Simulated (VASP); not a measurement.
VASP runs on CdI2 (space group P-3m1) share one base input (PBE GGA, plane waves, VASP's PBE PAW potentials (set 64)) and change the settings named in each case.

File POSCAR:
```
CdI2
42.4160620
  0.0988986908   0.0000000000   0.0000000000
 -0.0494493572   0.0856487809   0.0000000000
  0.0000000000   0.0000000000   1.0000000000
Cd I
6 12
Cartesian
 -0.0000000573   0.0570992158   0.2500000000
  0.0494493909   0.0285495651   0.7500000000
  0.0000000000   0.0000000000   0.4167000000
  0.0000000000   0.0000000000   0.5833000000
  0.0000000000   0.0000000000   0.0834000000
  0.0000000000   0.0000000000   0.9166000000
  0.0494493909   0.0285495651   0.3771000000
 -0.0000000573   0.0570992158   0.6229000000
 -0.0000000573   0.0570992158   0.1231000000
  0.0494493909   0.0285495651   0.8769000000
 -0.0000000573   0.0570992158   0.9564000000
  0.0494493909   0.0285495651   0.0436000000
  0.0494493909   0.0285495651   0.5437000000
 -0.0000000573   0.0570992158   0.4563000000
 -0.0000000573   0.0570992158   0.7897000000
  0.0494493909   0.0285495651   0.2103000000
  0.0000000000   0.0000000000   0.7104000000
  0.0000000000   0.0000000000   0.2896000000
```

**INCAR**
```
! general
SYSTEM   =  CdI2
PREC     =  Accurate
ENCUT    =  300   ! plane-wave cut-off (eV)
LREAL    =  Auto   ! projection in real space or not
LASPH    =  .True.   ! aspherical one-centre terms

! electronic loop
EDIFF    =  1E-6   ! SCF stop (eV)
NELM     =  100   ! most electronic steps
ALGO     =  Normal
LMAXMIX  =  4

! smearing
ISMEAR   =  0   ! Gaussian
SIGMA    =  0.01   ! width (eV)

! functional
GGA      =  PE

! ions
ISIF     =  2

! output
LWAVE    =  .False.
LCHARG   =  .False.
```

File KPOINTS:
```
kpoints
0
Gamma
6 6 1
0 0 0
```

POTCAR, in this order: Cd I (PBE.64 set). Program: vasp_std.

```
change                                                                                                                                                                                                                                                                                                              E (eV/atom)  P (GPa)  gap on the mesh (eV)
------------------------------------------------------------------------------------------------------------------------------------------------------------------------------------------------------------------------------------------------------------------------------------------------------------------  -----------  -------  --------------------
base run                                                                                                                                                                                                                                                                                                                -1.8144     3.21                  2.37
NBANDS = 78                                                                                                                                                                                                                                                                                                             -1.8144     3.22                     -
KPOINTS 4×4×1 Γ-centred mesh                                                                                                                                                                                                                                                                                            -1.8052     3.36                  2.37
EDIFF = 1E-12 (not converged)                                                                                                                                                                                                                                                                                           -1.8144     3.22                  2.37
GGA_COMPAT = .FALSE., LNONCOLLINEAR = .TRUE., LSORBIT = .TRUE., MAGMOM = 0.0 0.0 0.0 0.0 0.0 0.0 0.0 0.0 0.0 0.0 0.0 0.0 0.0 0.0 0.0 0.0 0.0 0.0 0.0 0.0 0.0 0.0 0.0 0.0 0.0 0.0 0.0 0.0 0.0 0.0 0.0 0.0 0.0 0.0 0.0 0.0 0.0 0.0 0.0 0.0 0.0 0.0 0.0 0.0 0.0 0.0 0.0 0.0 0.0 0.0 0.0 0.0 0.0 0.0, program vasp_ncl      -1.9140     3.30                  2.05
```
 Energies of different potentials or functionals have different zeros.

The structure comes from a computed database's CdI2 entry; how it stands against other phases isn't given here. The cell was not relaxed at this level.
